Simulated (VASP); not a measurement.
# W(100) over its thickness, part 2 of 3

How many layers does a slab of W(100) need before surface energy, work function and relaxation settle?

VASP 6.6.1; PBE; plane waves and PAW (W).

So far. Step 9 (The vacuum level, layers 6): The vacuum level lies 4.21 eV above the Fermi level at the upper face; both faces agree, as the slab has next to no dipole. Step 10 (Relaxing the slab, layers 7): The run ended after 13 ionic steps, 0.380 eV below its first step, once the forces on the free atoms met EDIFFG = -0.01.

## Step 11: The vacuum level, layers 7

File INCAR:

```
SYSTEM = W
PREC = Normal
ENCUT = 320
EDIFF = 1E-06
NELM = 120
ISMEAR = 1
SIGMA = 0.15
LREAL = .FALSE.
ALGO = Fast
GGA = PE
NBANDS = 28
LASPH = .TRUE.
LORBIT = 11
LWAVE = .FALSE.
LCHARG = .FALSE.
KPAR = 4
IDIPOL = 3
LDIPOL = .TRUE.
DIPOL = 0.5 0.5 0.5
LVHAR = .TRUE.
LVACPOTAV = .TRUE.
```

File POSCAR:

```
W
1.0
    3.1720616382      0.0000000000      0.0000000000
    0.0000000000      3.1720616382      0.0000000000
    0.0000000000      0.0000000000     24.5161849146
W
7
Direct
    0.0000000000      0.0000000000      0.3127945434
    0.5000000000      0.5000000000      0.3697536338
    0.0000000000      0.0000000000      0.4359462428
    0.5000000000      0.5000000000      0.5000000000
    0.0000000000      0.0000000000      0.5640537572
    0.5000000000      0.5000000000      0.6302463662
    0.0000000000      0.0000000000      0.6872054566
```

File KPOINTS:

```
Automatic mesh
0
Gamma
10 10 1
0 0 0
```

PAW data sets: W (PBE family, release 64).

Command:

```
> mpirun -np 4 vasp_std
```

Run time: 19 s. Hardware: 4 MPI ranks of Intel Xeon 6975P-C (Granite Rapids), shared host; peak memory 0.71 GiB.

The planar average of the electrostatic potential oscillates, so the rows of the table below give means over windows of 1.59 Å about each position, cut where the curve ends. Its maxima inside the range that stand out by 2 % of the span (Å: eV): 9.9: -6.81, 11.5: -7.13, 13.1: -7.13, 14.6: -6.81. Its minima: 9.0: -8.68, 10.7: -8.35, 12.3: -8.32, 13.8: -8.35, 15.6: -8.68.

Zero at the Fermi level. The planar average of the electrostatic potential by height; means over each step:

| height (Å) | planar average of the electrostatic potential (eV) |
| --- | --- |
| 0.80 | 4.14 |
| 2.39 | 4.14 |
| 3.98 | 4.12 |
| 5.57 | 3.50 |
| 7.16 | -4.25 |
| 8.75 | -8.39 |
| 10.34 | -7.55 |
| 11.93 | -7.67 |
| 13.52 | -7.68 |
| 15.11 | -7.75 |
| 16.70 | -7.53 |
| 18.29 | 1.56 |
| 19.88 | 4.06 |
| 21.47 | 4.14 |
| 23.06 | 4.14 |

The vacuum level lies 4.13 eV above the Fermi level at the upper face; both faces agree, as the slab has next to no dipole.

The program found no field-free point at its default tolerance, but its printed level agrees with the flat part of the planar average.

## Step 12: Relaxing the slab, layers 8

System of this step: W(100). The cell holds 8 atoms: 8 W. Its edges and angles: a = 3.172 Å, b = 3.172 Å, c = 26.102 Å, α = 90.0°, β = 90.0°, γ = 90.0°. It derives from W. 8 layers of bcc W, cut at this functional's lattice. Vacuum lies along c.

File INCAR:

```
SYSTEM = W
PREC = Normal
ENCUT = 320
EDIFF = 1E-06
NELM = 120
ISMEAR = 1
SIGMA = 0.15
LREAL = .FALSE.
ALGO = Fast
GGA = PE
NBANDS = 32
LASPH = .TRUE.
LORBIT = 11
LWAVE = .FALSE.
LCHARG = .FALSE.
KPAR = 4
IBRION = 2
NSW = 50
ISIF = 2
EDIFFG = -0.01
POTIM = 0.4
MAXMIX = 40
```

File POSCAR:

```
W
1.0
    3.1720616382      0.0000000000      0.0000000000
    0.0000000000      3.1720616382      0.0000000000
    0.0000000000      0.0000000000     26.1022157337
W
8
Direct
    0.5000000000      0.5000000000      0.2873319300
    0.0000000000      0.0000000000      0.3480942400
    0.5000000000      0.5000000000      0.4088565400
    0.0000000000      0.0000000000      0.4696188500
    0.5000000000      0.5000000000      0.5303811500
    0.0000000000      0.0000000000      0.5911434600
    0.5000000000      0.5000000000      0.6519057600
    0.0000000000      0.0000000000      0.7126680700
```

KPOINTS is that of step 11.

Command:

```
> mpirun -np 4 vasp_std
```

The job ended after 1.8 min (4 MPI ranks; peak memory 0.82 GiB).

The run ended after 17 ionic steps, 0.389 eV below its first step, once the forces on the free atoms met EDIFFG = -0.01.

## Step 13: The vacuum level, layers 8

Edit INCAR of step 12 so:

```diff
@@ -16,7 +16,6 @@
 KPAR = 4
-IBRION = 2
-NSW = 50
-ISIF = 2
-EDIFFG = -0.01
-POTIM = 0.4
-MAXMIX = 40
+IDIPOL = 3
+LDIPOL = .TRUE.
+DIPOL = 0.5 0.5 0.5
+LVHAR = .TRUE.
+LVACPOTAV = .TRUE.
```

File POSCAR:

```
W
1.0
    3.1720616382      0.0000000000      0.0000000000
    0.0000000000      3.1720616382      0.0000000000
    0.0000000000      0.0000000000     26.1022157337
W
8
Direct
    0.5000000000      0.5000000000      0.2938505587
    0.0000000000      0.0000000000      0.3471336268
    0.5000000000      0.5000000000      0.4097982852
    0.0000000000      0.0000000000      0.4693538090
    0.5000000000      0.5000000000      0.5306461910
    0.0000000000      0.0000000000      0.5902017148
    0.5000000000      0.5000000000      0.6528663732
    0.0000000000      0.0000000000      0.7061494413
```

KPOINTS is that of step 12.

Command:

```
> mpirun -np 4 vasp_std
```

It took 18 s on 4 MPI ranks; peak memory 0.77 GiB; 66 s of CPU time.

The planar average of the electrostatic potential oscillates, so the rows of the table below give means over windows of 1.58 Å about each position, cut where the curve ends. Its maxima inside the range that stand out by 2 % of the span (Å: eV): 9.9: -6.63, 11.5: -7.25, 13.1: -6.83, 14.6: -7.25, 16.2: -6.63. Its minima: 8.9: -8.65, 10.8: -8.26, 12.2: -8.30, 13.9: -8.30, 15.3: -8.26, 17.2: -8.65.

Zero at the Fermi level. Planar average of the electrostatic potential against height; means over each step:

| height (Å) | planar average of the electrostatic potential (eV) |
| --- | --- |
| 0.79 | 4.12 |
| 2.37 | 4.12 |
| 3.95 | 4.10 |
| 5.53 | 3.54 |
| 7.11 | -3.94 |
| 8.69 | -8.40 |
| 10.27 | -7.41 |
| 11.85 | -7.72 |
| 13.43 | -7.53 |
| 15.01 | -7.70 |
| 16.59 | -7.56 |
| 18.17 | -7.83 |
| 19.75 | 0.952 |
| 21.33 | 4.01 |
| 22.91 | 4.11 |
| 24.49 | 4.12 |

The vacuum level lies 4.12 eV above the Fermi level at the upper face; both faces agree, as the slab has next to no dipole.

The program found no field-free point at its default tolerance, but its printed level agrees with the flat part of the planar average.

## Step 14: Surface relaxation, layers 9

System of this step: W(100). The cell holds 9 atoms: 9 W. Cell: a = 3.172 Å, b = 3.172 Å, c = 27.688 Å, α = 90.0°, β = 90.0°, γ = 90.0°. It derives from W. 9 layers of bcc W, cut at this functional's lattice. Vacuum lies along c.

File INCAR:

```
SYSTEM = W
PREC = Normal
ENCUT = 320
EDIFF = 1E-06
NELM = 120
ISMEAR = 1
SIGMA = 0.15
LREAL = .FALSE.
ALGO = Fast
GGA = PE
NBANDS = 36
LASPH = .TRUE.
LORBIT = 11
LWAVE = .FALSE.
LCHARG = .FALSE.
KPAR = 4
IBRION = 2
NSW = 50
ISIF = 2
EDIFFG = -0.01
POTIM = 0.4
MAXMIX = 40
```

File POSCAR:

```
W
1.0
    3.1720616382      0.0000000000      0.0000000000
    0.0000000000      3.1720616382      0.0000000000
    0.0000000000      0.0000000000     27.6882465528
W
9
Direct
    0.0000000000      0.0000000000      0.2708730600
    0.5000000000      0.5000000000      0.3281547900
    0.0000000000      0.0000000000      0.3854365300
    0.5000000000      0.5000000000      0.4427182600
    0.0000000000      0.0000000000      0.5000000000
    0.5000000000      0.5000000000      0.5572817400
    0.0000000000      0.0000000000      0.6145634700
    0.5000000000      0.5000000000      0.6718452100
    0.0000000000      0.0000000000      0.7291269400
```

KPOINTS is that of step 13.

Command:

```
> mpirun -np 4 vasp_std
```

The job ended after 2 min (4 MPI ranks; peak memory 0.88 GiB; 7.4 min of CPU time).

The run ended after 13 ionic steps, 0.385 eV below its first step, once the forces on the free atoms met EDIFFG = -0.01.

## Step 15: The vacuum level, layers 9

Edit INCAR of step 14 so:

```diff
@@ -16,7 +16,6 @@
 KPAR = 4
-IBRION = 2
-NSW = 50
-ISIF = 2
-EDIFFG = -0.01
-POTIM = 0.4
-MAXMIX = 40
+IDIPOL = 3
+LDIPOL = .TRUE.
+DIPOL = 0.5 0.5 0.5
+LVHAR = .TRUE.
+LVACPOTAV = .TRUE.
```

File POSCAR:

```
W
1.0
    3.1720616382      0.0000000000      0.0000000000
    0.0000000000      3.1720616382      0.0000000000
    0.0000000000      0.0000000000     27.6882465528
W
9
Direct
    0.0000000000      0.0000000000      0.2769392117
    0.5000000000      0.5000000000      0.3272091191
    0.0000000000      0.0000000000      0.3861850180
    0.5000000000      0.5000000000      0.4427725291
    0.0000000000      0.0000000000      0.5000000000
    0.5000000000      0.5000000000      0.5572274709
    0.0000000000      0.0000000000      0.6138149820
    0.5000000000      0.5000000000      0.6727908809
    0.0000000000      0.0000000000      0.7230607883
```

KPOINTS is that of step 14.

Command:

```
> mpirun -np 4 vasp_std
```

Elapsed: 25 s, on 4 MPI ranks; peak memory 0.82 GiB; 90 s of CPU time.

The planar average of the electrostatic potential oscillates, so the rows of the table below give means over windows of 1.54 Å about each position, cut where the curve ends. Its maxima inside the range that stand out by 2 % of the span (Å: eV): 9.9: -6.65, 11.5: -7.13, 13.1: -7.03, 14.6: -7.03, 16.2: -7.13, 17.8: -6.65. Its minima: 8.9: -8.63, 10.8: -8.29, 12.3: -8.28, 13.8: -8.42, 15.4: -8.28, 16.9: -8.29, 18.8: -8.63.

Zero at the Fermi level. The planar average of the electrostatic potential by height; means over each step:

height (Å), planar average of the electrostatic potential (eV) and a bar from the least value:
```
     0.77       4.17 ##############################
     2.31       4.17 ##############################
     3.85       4.16 ##############################
     5.39       3.75 #############################
     6.93      -2.72 ##############
     8.47      -8.47 
    10.01      -7.38 ###
    11.55      -7.67 ##
    13.09      -7.63 ##
    14.63      -7.62 ##
    16.17      -7.67 ##
    17.71      -7.38 ###
    19.25      -8.47 
    20.79      -2.50 ##############
    22.33       3.78 #############################
    23.87       4.16 ##############################
    25.41       4.17 ##############################
    26.95       4.17 ##############################
```

The vacuum level lies 4.17 eV above the Fermi level at the upper face; both faces agree, as the slab has next to no dipole.

The program found no field-free point at its default tolerance, but its printed level agrees with the flat part of the planar average.

## Step 16: Relaxing the slab, layers 10

System of this step: W(100). The cell holds 10 atoms: 10 W. Cell: a = 3.172 Å, b = 3.172 Å, c = 29.274 Å, α = 90.0°, β = 90.0°, γ = 90.0°. It derives from W. 10 layers of bcc W, cut at this functional's lattice. Vacuum lies along c.

File INCAR:

```
SYSTEM = W
PREC = Normal
ENCUT = 320
EDIFF = 1E-06
NELM = 120
ISMEAR = 1
SIGMA = 0.15
LREAL = .FALSE.
ALGO = Fast
GGA = PE
NBANDS = 40
LASPH = .TRUE.
LORBIT = 11
LWAVE = .FALSE.
LCHARG = .FALSE.
KPAR = 4
IBRION = 2
NSW = 50
ISIF = 2
EDIFFG = -0.01
POTIM = 0.4
MAXMIX = 40
```

File POSCAR:

```
W
1.0
    3.1720616382      0.0000000000      0.0000000000
    0.0000000000      3.1720616382      0.0000000000
    0.0000000000      0.0000000000     29.2742773719
W
10
Direct
    0.5000000000      0.5000000000      0.2561976100
    0.0000000000      0.0000000000      0.3103759200
    0.5000000000      0.5000000000      0.3645542300
    0.0000000000      0.0000000000      0.4187325400
    0.5000000000      0.5000000000      0.4729108500
    0.0000000000      0.0000000000      0.5270891500
    0.5000000000      0.5000000000      0.5812674600
    0.0000000000      0.0000000000      0.6354457700
    0.5000000000      0.5000000000      0.6896240800
    0.0000000000      0.0000000000      0.7438023900
```

KPOINTS is that of step 15.

Command:

```
> mpirun -np 4 vasp_std
```

Run time: 2.4 min. Hardware: 4 MPI ranks; peak memory 0.92 GiB.

The run ended after 19 ionic steps, 0.383 eV below its first step, once the forces on the free atoms met EDIFFG = -0.01.

## Step 17: The vacuum level, layers 10

Edit INCAR of step 16 so:

```diff
@@ -16,7 +16,6 @@
 KPAR = 4
-IBRION = 2
-NSW = 50
-ISIF = 2
-EDIFFG = -0.01
-POTIM = 0.4
-MAXMIX = 40
+IDIPOL = 3
+LDIPOL = .TRUE.
+DIPOL = 0.5 0.5 0.5
+LVHAR = .TRUE.
+LVACPOTAV = .TRUE.
```

File POSCAR:

```
W
1.0
    3.1720616382      0.0000000000      0.0000000000
    0.0000000000      3.1720616382      0.0000000000
    0.0000000000      0.0000000000     29.2742773719
W
10
Direct
    0.5000000000      0.5000000000      0.2619484715
    0.0000000000      0.0000000000      0.3095466033
    0.5000000000      0.5000000000      0.3651976769
    0.0000000000      0.0000000000      0.4187619060
    0.5000000000      0.5000000000      0.4730754834
    0.0000000000      0.0000000000      0.5269245166
    0.5000000000      0.5000000000      0.5812380940
    0.0000000000      0.0000000000      0.6348023231
    0.5000000000      0.5000000000      0.6904533967
    0.0000000000      0.0000000000      0.7380515285
```

KPOINTS is that of step 16.

Command:

```
> mpirun -np 4 vasp_std
```

It took 28 s on 4 MPI ranks; peak memory 0.85 GiB; 1.8 min of CPU time.

The planar average of the electrostatic potential oscillates, so the rows of the table below give means over windows of 1.6 Å about each position, cut where the curve ends. Its maxima inside the range that stand out by 2 % of the span (Å: eV): 9.8: -6.71, 11.4: -7.16, 13.0: -7.01, 14.6: -7.20, 16.2: -7.01, 17.8: -7.16, 19.4: -6.71. Its minima: 8.9: -8.66, 10.7: -8.28, 12.2: -8.35, 13.8: -8.42, 15.4: -8.42, 17.0: -8.35, 18.5: -8.28, 20.4: -8.66.

Zero at the Fermi level. Table of planar average of the electrostatic potential by height; means over each step:

| height (Å) | planar average of the electrostatic potential (eV) |
| --- | --- |
| 0.80 | 4.17 |
| 2.40 | 4.17 |
| 4.00 | 4.15 |
| 5.60 | 3.47 |
| 7.20 | -4.51 |
| 8.80 | -8.32 |
| 10.40 | -7.49 |
| 12.00 | -7.68 |
| 13.60 | -7.68 |
| 15.20 | -7.74 |
| 16.80 | -7.64 |
| 18.40 | -7.62 |
| 20.00 | -7.82 |
| 21.60 | -6.99 |
| 23.20 | 2.24 |
| 24.80 | 4.11 |
| 26.40 | 4.16 |
| 28.00 | 4.17 |

The vacuum level lies 4.16 eV above the Fermi level at the upper face; both faces agree, as the slab has next to no dipole.

The program found no field-free point at its default tolerance, but its printed level agrees with the flat part of the planar average.

## Step 18: Surface relaxation, layers 11

System of this step: W(100). The cell holds 11 atoms: 11 W. Cell: a = 3.172 Å, b = 3.172 Å, c = 30.860 Å, α = 90.0°, β = 90.0°, γ = 90.0°. It derives from W. 11 layers of bcc W, cut at this functional's lattice. Vacuum lies along c.

File INCAR:

```
SYSTEM = W
PREC = Normal
ENCUT = 320
EDIFF = 1E-06
NELM = 120
ISMEAR = 1
SIGMA = 0.15
LREAL = .FALSE.
ALGO = Fast
GGA = PE
NBANDS = 44
LASPH = .TRUE.
LORBIT = 11
LWAVE = .FALSE.
LCHARG = .FALSE.
KPAR = 4
IBRION = 2
NSW = 50
ISIF = 2
EDIFFG = -0.01
POTIM = 0.4
MAXMIX = 40
```

File POSCAR:

```
W
1.0
    3.1720616382      0.0000000000      0.0000000000
    0.0000000000      3.1720616382      0.0000000000
    0.0000000000      0.0000000000     30.8603081910
W
11
Direct
    0.0000000000      0.0000000000      0.2430306300
    0.5000000000      0.5000000000      0.2944245000
    0.0000000000      0.0000000000      0.3458183800
    0.5000000000      0.5000000000      0.3972122500
    0.0000000000      0.0000000000      0.4486061300
    0.5000000000      0.5000000000      0.5000000000
    0.0000000000      0.0000000000      0.5513938700
    0.5000000000      0.5000000000      0.6027877500
    0.0000000000      0.0000000000      0.6541816200
    0.5000000000      0.5000000000      0.7055755000
    0.0000000000      0.0000000000      0.7569693700
```

KPOINTS is that of step 17.

Command:

```
> mpirun -np 4 vasp_std
```

Wall time 2.7 min (4 MPI ranks); peak memory 0.97 GiB.

The run ended after 16 ionic steps, 0.392 eV below its first step, once the forces on the free atoms met EDIFFG = -0.01.

## Step 19: The vacuum level, layers 11

Edit INCAR of step 18 so:

```diff
@@ -16,7 +16,6 @@
 KPAR = 4
-IBRION = 2
-NSW = 50
-ISIF = 2
-EDIFFG = -0.01
-POTIM = 0.4
-MAXMIX = 40
+IDIPOL = 3
+LDIPOL = .TRUE.
+DIPOL = 0.5 0.5 0.5
+LVHAR = .TRUE.
+LVACPOTAV = .TRUE.
```

File POSCAR:

```
W
1.0
    3.1720616382      0.0000000000      0.0000000000
    0.0000000000      3.1720616382      0.0000000000
    0.0000000000      0.0000000000     30.8603081910
W
11
Direct
    0.0000000000      0.0000000000      0.2485990534
    0.5000000000      0.5000000000      0.2936582632
    0.0000000000      0.0000000000      0.3465610808
    0.5000000000      0.5000000000      0.3971882708
    0.0000000000      0.0000000000      0.4487972773
    0.5000000000      0.5000000000      0.5000000000
    0.0000000000      0.0000000000      0.5512027227
    0.5000000000      0.5000000000      0.6028117292
    0.0000000000      0.0000000000      0.6534389192
    0.5000000000      0.5000000000      0.7063417368
    0.0000000000      0.0000000000      0.7514009466
```

KPOINTS is that of step 18.

Command:

```
> mpirun -np 4 vasp_std
```

It took 52 s on 4 MPI ranks; peak memory 0.92 GiB.

The vacuum level lies 4.13 eV above the Fermi level at the upper face; both faces agree, as the slab has next to no dipole.

The program found no field-free point at its default tolerance, but its printed level agrees with the flat part of the planar average.

## Step 20: Relaxing the slab, layers 12

System of this step: W(100). The cell holds 12 atoms: 12 W. Cell: a = 3.172 Å, b = 3.172 Å, c = 32.446 Å, α = 90.0°, β = 90.0°, γ = 90.0°. It derives from W. 12 layers of bcc W, cut at this functional's lattice. Vacuum lies along c.

File INCAR:

```
SYSTEM = W
PREC = Normal
ENCUT = 320
EDIFF = 1E-06
NELM = 120
ISMEAR = 1
SIGMA = 0.15
LREAL = .FALSE.
ALGO = Fast
GGA = PE
NBANDS = 48
LASPH = .TRUE.
LORBIT = 11
LWAVE = .FALSE.
LCHARG = .FALSE.
KPAR = 4
IBRION = 2
NSW = 50
ISIF = 2
EDIFFG = -0.01
POTIM = 0.4
MAXMIX = 40
```

File POSCAR:

```
W
1.0
    3.1720616382      0.0000000000      0.0000000000
    0.0000000000      3.1720616382      0.0000000000
    0.0000000000      0.0000000000     32.4463390101
W
12
Direct
    0.5000000000      0.5000000000      0.2311508900
    0.0000000000      0.0000000000      0.2800325400
    0.5000000000      0.5000000000      0.3289142000
    0.0000000000      0.0000000000      0.3777958600
    0.5000000000      0.5000000000      0.4266775100
    0.0000000000      0.0000000000      0.4755591700
    0.5000000000      0.5000000000      0.5244408300
    0.0000000000      0.0000000000      0.5733224900
    0.5000000000      0.5000000000      0.6222041400
    0.0000000000      0.0000000000      0.6710858000
    0.5000000000      0.5000000000      0.7199674600
    0.0000000000      0.0000000000      0.7688491100
```

KPOINTS is that of step 19.

Command:

```
> mpirun -np 4 vasp_std
```

It took 3.3 min on 4 MPI ranks; peak memory 1 GiB; 13 min of CPU time.

The run ended after 17 ionic steps, 0.381 eV below its first step, once the forces on the free atoms met EDIFFG = -0.01.

## Step 21: The vacuum level, layers 12

Edit INCAR of step 20 so:

```diff
@@ -16,7 +16,6 @@
 KPAR = 4
-IBRION = 2
-NSW = 50
-ISIF = 2
-EDIFFG = -0.01
-POTIM = 0.4
-MAXMIX = 40
+IDIPOL = 3
+LDIPOL = .TRUE.
+DIPOL = 0.5 0.5 0.5
+LVHAR = .TRUE.
+LVACPOTAV = .TRUE.
```

File POSCAR:

```
W
1.0
    3.1720616382      0.0000000000      0.0000000000
    0.0000000000      3.1720616382      0.0000000000
    0.0000000000      0.0000000000     32.4463390101
W
12
Direct
    0.5000000000      0.5000000000      0.2366464392
    0.0000000000      0.0000000000      0.2794033873
    0.5000000000      0.5000000000      0.3297205023
    0.0000000000      0.0000000000      0.3778612539
    0.5000000000      0.5000000000      0.4267411646
    0.0000000000      0.0000000000      0.4756573872
    0.5000000000      0.5000000000      0.5243426128
    0.0000000000      0.0000000000      0.5732588354
    0.5000000000      0.5000000000      0.6221387461
    0.0000000000      0.0000000000      0.6702794977
    0.5000000000      0.5000000000      0.7205966127
    0.0000000000      0.0000000000      0.7633535608
```

KPOINTS is that of step 20.

Command:

```
> mpirun -np 4 vasp_std
```

The job ended after 39 s (4 MPI ranks; peak memory 0.94 GiB).

(Part 2 of 3 ends here.)

[Lines on the potential files, build, host, timing and source positions are cut from VASP's logs without a mark.]

[Logs are printed without paths, hosts, clocks, repeated set-up lines and the standing remarks that a program may print on its own settings, such as how far it seeks lower states.]

[Hosts, paths, dates, database ids (printed as entryN), source tags and the programs' standing remarks are cut or masked in the printed files.]

[Runs that stopped without an error message from VASP are left out.]

[In band tables of VASP the shares of atoms and orbitals are scaled to a sum of 1 inside the atoms' spheres.]
